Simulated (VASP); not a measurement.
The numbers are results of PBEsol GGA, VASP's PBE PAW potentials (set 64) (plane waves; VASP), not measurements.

The input files of a VASP run:

**INCAR**
```
ALGO  =  Normal
EDIFF  =  1E-6
EDIFFG  =  -0.02
ENCUT  =  620
GGA  =  PS
IBRION  =  2
ISIF  =  3
ISMEAR  =  0
LASPH  =  T
LCHARG  =  F
LREAL  =  F
LWAVE  =  F
NELM  =  100
NSW  =  40
PREC  =  Accurate
SIGMA  =  0.05
SYSTEM  =  SiC
```

File POSCAR:
```
SiC
1
    3.0780736124     0.0000000000    -0.0000000000
   -1.5390368062     2.6656894968     0.0000000000
    0.0000000000     0.0000000000     5.0489366021
Si C
2 2
Direct
  0.3333330000   0.6666670000   0.9995364237
  0.6666670000   0.3333330000   0.4995364237
  0.3333330000   0.6666670000   0.3754635763
  0.6666670000   0.3333330000   0.8754635763
```

File KPOINTS:
```
Automatic
0
Gamma
8 8 5
```

POTCAR, in this order: Si C (PBE.64 set). Program: vasp_std.

Output

### OSZICAR
```
       N       E                     dE             d eps       ncg     rms          rms(c)
DAV:   1     0.426546049339E+02    0.42655E+02   -0.83126E+03   720   0.138E+03
DAV:   2    -0.318527903568E+02   -0.74507E+02   -0.69138E+02  1016   0.204E+02
DAV:   3    -0.353803470783E+02   -0.35276E+01   -0.35076E+01   940   0.447E+01
DAV:   4    -0.354245592130E+02   -0.44212E-01   -0.44150E-01   896   0.576E+00
DAV:   5    -0.354252823270E+02   -0.72311E-03   -0.72302E-03   932   0.713E-01    0.123E+01
DAV:   6    -0.319799623052E+02    0.34453E+01   -0.99040E+00   892   0.200E+01    0.561E+00
DAV:   7    -0.318538155886E+02    0.12615E+00   -0.87541E-01   924   0.623E+00    0.238E+00
DAV:   8    -0.318262971885E+02    0.27518E-01   -0.50348E-02   856   0.164E+00    0.505E-01
DAV:   9    -0.318241518364E+02    0.21454E-02   -0.59360E-03   884   0.566E-01    0.128E-01
DAV:  10    -0.318242609810E+02   -0.10914E-03   -0.44057E-04   856   0.157E-01    0.512E-02
DAV:  11    -0.318242601924E+02    0.78859E-06   -0.45133E-05   896   0.549E-02    0.107E-02
DAV:  12    -0.318242605688E+02   -0.37648E-06   -0.20118E-06   696   0.111E-02
   1 F= -.31824261E+02 E0= -.31824261E+02  d E =-.318243E+02
```

**OUTCAR**
```
------------------------ aborting loop because EDIFF is reached ----------------------------------------
  FORCE on cell =-STRESS in cart. coord.  units (eV):
  Direction    XX          YY          ZZ          XY          YZ          ZX
  --------------------------------------------------------------------------------------
  Total       -0.0572114     -0.0572114     -0.0118477      0.0000000      0.0000000      0.0000000
  in kB       -2.2126096     -2.2126089     -0.4582029      0.0000000      0.0000000      0.0000000
  external PRESSURE =      -1.6278071 kB  Pullay stress =       0.0000000 kB
  volume of cell :       41.43
      direct lattice vectors                 reciprocal lattice vectors
     3.078073612  0.000000000  0.000000000     0.324878520  0.187568732  0.000000000
    -1.539036806  2.665689497  0.000000000     0.000000000  0.375137465  0.000000000
     0.000000000  0.000000000  5.048936602     0.000000000  0.000000000  0.198061509
  FREE ENERGIE OF THE ION-ELECTRON SYSTEM (eV)
  ---------------------------------------------------
  free  energy   TOTEN  =       -31.8242605688 eV

  energy  without entropy=      -31.8242605688  energy(sigma->0) =      -31.82426057

 reached required accuracy - stopping structural energy minimisation
```
(Selected blocks of OUTCAR.)

### OUTCAR
```
 val. band max:        8.1888534533   @ k =   0.0000   0.0000   0.0000

 cond. band min:      10.5695233056   @ k =   0.3750   0.2500   0.0000


 Fermi energy:         8.4356830700

 k-point     1 :       0.0000    0.0000    0.0000
  band No.  band energies     occupation
      1      -7.3867      2.00000
      2      -3.7852      2.00000
      3      -0.5606      2.00000
      4       6.8652      2.00000
      5       6.8653      2.00000
      6       8.0831      2.00000
      7       8.1888      2.00000
      8       8.1889      2.00000
      9      12.9101      0.00000
     10      14.3328      0.00000
     11      14.7718      0.00000
     12      14.7719      0.00000

 k-point     2 :       0.1250   -0.0000    0.0000
  band No.  band energies     occupation
      1      -7.1155      2.00000
      2      -3.5547      2.00000
      3      -0.3106      2.00000
      4       5.4740      2.00000
      5       6.4278      2.00000
      6       7.2233      2.00000
      7       7.8902      2.00000
      8       8.0316      2.00000
      9      13.3046      0.00000
     10      14.5037      0.00000
     11      15.0130      0.00000
     12      15.2914      0.00000

 k-point     3 :       0.2500   -0.0000    0.0000
  band No.  band energies     occupation
      1      -6.3193      2.00000
      2      -2.9183      2.00000
      3       0.3762      2.00000
      4       3.0389      2.00000
      5       5.2248      2.00000
      6       5.6486      2.00000
      7       7.1662      2.00000
      8       7.5834      2.00000
      9      12.1240      0.00000
     10      13.9244      0.00000
     11      15.3836      0.00000
     12      15.7660      0.00000

 k-point     4 :       0.3750   -0.0000    0.0000
  band No.  band energies     occupation
      1      -5.0830      2.00000
      2      -2.2625      2.00000
      3       0.5363      2.00000
      4       1.9616      2.00000
      5       3.1594      2.00000
      6       5.0583      2.00000
...
```

The structure was generated: SiC was put into the wurtzite type (P6_3mc), which need not be its known phase. It was relaxed first.
